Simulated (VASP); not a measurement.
Computed with vdW-DF2, VASP's PBE PAW potentials (set 64) (plane waves; VASP 6.6.1).

A VASP calculation is set up with these files.

### INCAR
```
ICHARG = 11   # fixed density
LORBIT = 11
GGA = ML
PREC = Accurate
SYSTEM = Tb
LWAVE = .FALSE.
ISMEAR = 0
ZAB_VDW = -1.8867
ENCUT = 520   # plane-wave cut-off (eV)
LREAL = .FALSE.
LUSE_VDW = .TRUE.
EDIFF = 1E-7   # SCF stop (eV)
AGGAC = 0.0
LASPH = .TRUE.   # aspherical one-centre terms
NELM = 100   # most electronic steps
LCHARG = .FALSE.
SIGMA = 0.05
LMAXMIX = 6
ALGO = Normal   # blocked Davidson
```

KPOINTS:
```
k-points along high-symmetry lines
10
Line-mode
Reciprocal
  0.000000   0.000000   0.000000 ! GAMMA
  0.000000   0.500000   0.000000 ! M

  0.000000   0.500000   0.000000 ! M
 -0.333333   0.666667   0.000000 ! K

 -0.333333   0.666667   0.000000 ! K
  0.000000   0.000000   0.000000 ! GAMMA

  0.000000   0.000000   0.000000 ! GAMMA
  0.000000   0.000000   0.500000 ! A

  0.000000   0.000000   0.500000 ! A
  0.000000   0.500000   0.500000 ! L

  0.000000   0.500000   0.500000 ! L
 -0.333333   0.666667   0.500000 ! H

 -0.333333   0.666667   0.500000 ! H
  0.000000   0.000000   0.500000 ! A

  0.000000   0.500000   0.500000 ! L
  0.000000   0.500000   0.000000 ! M

 -0.333333   0.666667   0.500000 ! H
 -0.333333   0.666667   0.000000 ! K
```

File POSCAR:
```
Tb
3.689420
  0.5000000115  -0.8660252916   0.0000000000
  0.5000000115   0.8660252916   0.0000000000
  0.0000000000   0.0000000000   1.5562869031
Tb
2
Cart
  0.5000000115   0.2886756745   0.3890717258
  0.5000000115  -0.2886756745   1.1672151773
```

POTCAR, in this order: Tb_3 (PBE.64 set). Program: vasp_std. Read from the step before: CHGCAR.

What VASP printed:

File OUTCAR:
```
 ion  position               nearest neighbor table
   1  0.333  0.667  0.250-   2 3.57   2 3.57   2 3.57   2 3.57   2 3.57   2 3.57
   2  0.667  0.333  0.750-   1 3.57   1 3.57   1 3.57   1 3.57   1 3.57   1 3.57
  LATTYP: Found a hexagonal cell.
 ALAT       =     3.6894196628
 C/A-ratio  =     1.5562870453
 Subroutine PRICEL returns:
 Original cell was already a primitive cell.
 Subroutine GETGRP returns: Found 24 space group operations
The static configuration has the point symmetry D_3d.
 The point group associated with its full space group is D_6h.
The dynamic configuration has the point symmetry D_3d.
 Subroutine INISYM returns: Found 24 space group operations
   k-points           NKPTS =     90   k-points in BZ     NKDIM =     90   number of bands    NBANDS=     13
   number of dos      NEDOS =    301   number of ions     NIONS =      2
   total plane-waves  NPLWV =  37632
   dimension x,y,z NGX =    28 NGY =   28 NGZ =   48
   dimension x,y,z NGXF=    56 NGYF=   56 NGZF=   96
   ions per type =               2
   PREC   = accura    normal or accurate (medium, high low for compatibility)
   ISTART =      0    job   : 0-new  1-cont  2-samecut
   ICHARG =     11    charge: 1-file 2-atom 10-const
   ISPIN  =      1    spin polarized calculation?
   LNONCOLLINEAR =      F non collinear calculations
   LSORBIT =      F    spin-orbit coupling
...
```

File OSZICAR:
```
       N       E                     dE             d eps       ncg     rms          rms(c)
DAV:   1     0.492780548364E+02    0.49278E+02   -0.89178E+03  2340   0.122E+03
DAV:   2    -0.849027464861E+00   -0.50127E+02   -0.48957E+02  2500   0.258E+02
DAV:   3    -0.307904595210E+01   -0.22300E+01   -0.21066E+01  3207   0.316E+01
DAV:   4    -0.313776741580E+01   -0.58721E-01   -0.56067E-01  2814   0.482E+00
DAV:   5    -0.313971848002E+01   -0.19511E-02   -0.19477E-02  3355   0.670E-01
DAV:   6    -0.313975582929E+01   -0.37349E-04   -0.37347E-04  3032   0.765E-02
DAV:   7    -0.313975680566E+01   -0.97636E-06   -0.97612E-06  3376   0.110E-02
DAV:   8    -0.313975683889E+01   -0.33236E-07   -0.33404E-07  2413   0.172E-03
   1 F= -.31397568E+01 E0= -.31366512E+01  d E =-.621125E-02
```

File OUTCAR:
```
 val. band max:        3.1377950726   @ k =   0.0000   0.3889   0.5000

 cond. band min:       3.1473938778   @ k =  -0.0741   0.5370   0.5000



 k-point     1 :       0.0000    0.0000    0.0000
  band No.  band energies     occupation
      1     -19.9359      2.00000
      2     -19.4133      2.00000
      3     -19.4133      2.00000
      4     -19.3092      2.00000
      5     -19.3092      2.00000
      6     -19.2639      2.00000
      7      -1.7087      2.00000
      8       1.0419      2.00000
      9       4.4789      0.00000
     10       4.6895      0.00000
     11       4.6895      0.00000
     12       5.0896      0.00000
     13       5.3517      0.00000

 k-point     2 :       0.0000    0.0556    0.0000
  band No.  band energies     occupation
      1     -19.9298      2.00000
      2     -19.4254      2.00000
      3     -19.4175      2.00000
      4     -19.3221      2.00000
      5     -19.3106      2.00000
      6     -19.2669      2.00000
      7      -1.6384      2.00000
      8       1.1098      2.00000
      9       4.3740      0.00000
     10       4.5001      0.00000
     11       4.7552      0.00000
     12       5.2325      0.00000
     13       5.2837      0.00000

 k-point     3 :       0.0000    0.1111    0.0000
  band No.  band energies     occupation
      1     -19.9120      2.00000
      2     -19.4605      2.00000
      3     -19.4296      2.00000
      4     -19.3591      2.00000
      5     -19.3151      2.00000
      6     -19.2760      2.00000
      7      -1.4321      2.00000
      8       1.3041      2.00000
      9       4.0901      0.00000
     10       4.1580      0.00000
     11       4.9507      0.00000
     12       5.0624      0.00000
     13       5.4819      0.00000

 k-point     4 :       0.0000    0.1667    0.0000
  band No.  band energies     occupation
      1     -19.8835      2.00000
      2     -19.5142      2.00000
      3     -19.4476      2.00000
      4     -19.4145      2.00000
...
```

The 4f electrons are frozen in the core of the lanthanide potential, so 4f levels and their magnetism are missing. Tb is a metal: the printed valence band maximum and conduction band minimum are only levels next to the Fermi level at the sampled k-points, not the edges of a gap. The density is held fixed in this step, so its total energy and stress have no physical meaning.

The compound is Tb in the hcp structure. It was relaxed first, which changed the volume by +6 %.
